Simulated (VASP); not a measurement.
These are PBEsol GGA, VASP's PBE PAW potentials (set 64) (plane waves; VASP) values and carry that method's errors.

The input files of a VASP run:

### INCAR
```
GGA = PS   # PBEsol
LREAL = .FALSE.
LCALCPOL = .TRUE.
SIGMA = 0.01   # width (eV)
EDIFF = 1E-7   # SCF stop (eV)
PREC = Accurate
NELM = 100
DIPOL = 0.123 0.137 0.151
LWAVE = .FALSE.
ISIF = 2
ENCUT = 400   # plane-wave cut-off (eV)
LMAXMIX = 4   # l cut-off of mixed one-centre charges
LASPH = .TRUE.   # aspherical one-centre terms
ALGO = Normal
ISMEAR = 0   # Gaussian
SYSTEM = CdSe
LCHARG = .FALSE.
```

KPOINTS:
```
Automatic mesh
0
Gamma
7 7 4
0 0 0
```

**POSCAR**
```
CdSe
7.012970
  0.3066377522  -0.5311121327   0.0000000000
  0.3066377522   0.5311121327   0.0000000000
  0.0000000000   0.0000000000   1.0000000190
Cd Se
2 2
Cartesian
  0.3066377522  -0.1770377316   0.4380000083
  0.3066377522   0.1770377316   0.9380000178
  0.3066377522  -0.1770377316   0.9380000178
  0.3066377522   0.1770377316   0.4380000083
```

POTCAR, in this order: Cd Se (PBE.64 set). Program: vasp_std.

The resulting files:

**OUTCAR**
```
 ion  position               nearest neighbor table
   1  0.667  0.333  0.438-   4 2.48   4 2.48   4 2.48
   2  0.333  0.667  0.938-   3 2.48   3 2.48   3 2.48
   3  0.667  0.333  0.938-   2 2.48   2 2.48   2 2.48
   4  0.333  0.667  0.438-   1 2.48   1 2.48   1 2.48
  LATTYP: Found a hexagonal cell.
 ALAT       =     4.3008825097
 C/A-ratio  =     1.6305886332
 Subroutine PRICEL returns:
 Original cell was already a primitive cell.
 Subroutine GETGRP returns: Found 24 space group operations
The static configuration has the point symmetry C_3v.
 The point group associated with its full space group is D_6h.
The dynamic configuration has the point symmetry C_3v.
 Subroutine INISYM returns: Found 24 space group operations
 Subroutine IBZKPT returns following result:
 Found     24 irreducible k-points:

 Following reciprocal coordinates:
            Coordinates               Weight
  0.000000  0.000000  0.000000      1.000000
  0.142857  0.000000  0.000000      6.000000
  0.285714  0.000000  0.000000      6.000000
  0.428571  0.000000  0.000000      6.000000
  0.142857  0.142857  0.000000      6.000000
  0.285714  0.142857  0.000000     12.000000
  0.428571  0.142857  0.000000      6.000000
  0.285714  0.285714  0.000000      6.000000
  0.000000  0.000000  0.250000      2.000000
  0.142857  0.000000  0.250000     12.000000
  0.285714  0.000000  0.250000     12.000000
  0.428571  0.000000  0.250000     12.000000
  0.142857  0.142857  0.250000     12.000000
  0.285714  0.142857  0.250000     24.000000
  0.428571  0.142857  0.250000     12.000000
  0.285714  0.285714  0.250000     12.000000
  0.000000  0.000000  0.500000      1.000000
  0.142857  0.000000  0.500000      6.000000
  0.285714  0.000000  0.500000      6.000000
  0.428571  0.000000  0.500000      6.000000
...
```

### OSZICAR
```
       N       E                     dE             d eps       ncg     rms          rms(c)
DAV:   1     0.214461725872E+03    0.21446E+03   -0.15193E+04  1056   0.120E+03
DAV:   2    -0.130693065737E+01   -0.21577E+03   -0.21125E+03  1194   0.322E+02
DAV:   3    -0.123297429911E+02   -0.11023E+02   -0.10996E+02  1254   0.743E+01
DAV:   4    -0.124131757806E+02   -0.83433E-01   -0.83407E-01  1176   0.634E+00
DAV:   5    -0.124139247729E+02   -0.74899E-03   -0.74890E-03  1248   0.548E-01    0.104E+01
DAV:   6    -0.115393549261E+02    0.87457E+00   -0.21033E+00  1316   0.162E+01    0.782E+00
DAV:   7    -0.114872783509E+02    0.52077E-01   -0.82958E-01  1170   0.528E+00    0.301E+00
DAV:   8    -0.114802558008E+02    0.70226E-02   -0.11576E-01  1122   0.404E+00    0.518E-01
DAV:   9    -0.114794382743E+02    0.81753E-03   -0.16217E-02  1164   0.172E+00    0.189E-01
DAV:  10    -0.114793795700E+02    0.58704E-04   -0.13621E-03  1152   0.452E-01    0.639E-02
DAV:  11    -0.114794827788E+02   -0.10321E-03   -0.38338E-04  1158   0.175E-01    0.406E-02
DAV:  12    -0.114794659378E+02    0.16841E-04   -0.13072E-04  1158   0.143E-01    0.147E-02
DAV:  13    -0.114794694066E+02   -0.34688E-05   -0.14692E-05  1164   0.239E-02    0.726E-03
DAV:  14    -0.114794692624E+02    0.14422E-06   -0.32532E-06  1182   0.147E-02    0.233E-03
DAV:  15    -0.114794695843E+02   -0.32191E-06   -0.80424E-07  1176   0.491E-03    0.325E-03
DAV:  16    -0.114794694877E+02    0.96551E-07   -0.31989E-07   954   0.320E-03
   1 F= -.11479469E+02 E0= -.11479469E+02  d E =-.145016E-27
```

OUTCAR:
```
------------------------ aborting loop because EDIFF is reached ----------------------------------------
  FORCE on cell =-STRESS in cart. coord.  units (eV):
  Direction    XX          YY          ZZ          XY          YZ          ZX
  --------------------------------------------------------------------------------------
  Total        4.9942535      4.9942528     -1.9434360      0.0000000      0.0000000     -0.0000000
  in kB       71.2251497     71.2251406    -27.7161589      0.0000000      0.0000000     -0.0000000
  external PRESSURE =      38.2447105 kB  Pullay stress =       0.0000000 kB
  volume of cell :      112.34
      direct lattice vectors                 reciprocal lattice vectors
     2.150441357 -3.724673453  0.000000000     0.232510409 -0.134239956  0.000000000
     2.150441357  3.724673453  0.000000000     0.232510409  0.134239956  0.000000000
     0.000000000  0.000000000  7.012970133     0.000000000  0.000000000  0.142592936
 POSITION                                       TOTAL-FORCE (eV/Angst)
 -----------------------------------------------------------------------------------
      2.15044     -1.24156      3.07168         0.000000     -0.000000      0.000000
      2.15044      1.24156      6.57817        -0.000000      0.000000     -0.000000
      2.15044     -1.24156      6.57817        -0.000000      0.000000      0.000000
      2.15044      1.24156      3.07168        -0.000000     -0.000000      0.000000
 -----------------------------------------------------------------------------------
    total drift:                               -0.000000      0.001301      0.000019
  FREE ENERGIE OF THE ION-ELECTRON SYSTEM (eV)
  ---------------------------------------------------
  free  energy   TOTEN  =       -11.4794694877 eV

  energy  without entropy=      -11.4794694877  energy(sigma->0) =      -11.47946949

            Ionic dipole moment: p[ion]=(   -20.12813    -1.87724     9.34128 ) |e| Angst

 Total electronic dipole moment: p[elc]=(    -0.00001     0.00001    -5.38596 ) |e| Angst
```
(Selected blocks of OUTCAR.)

The compound is CdSe in the wurtzite structure. It was relaxed first.
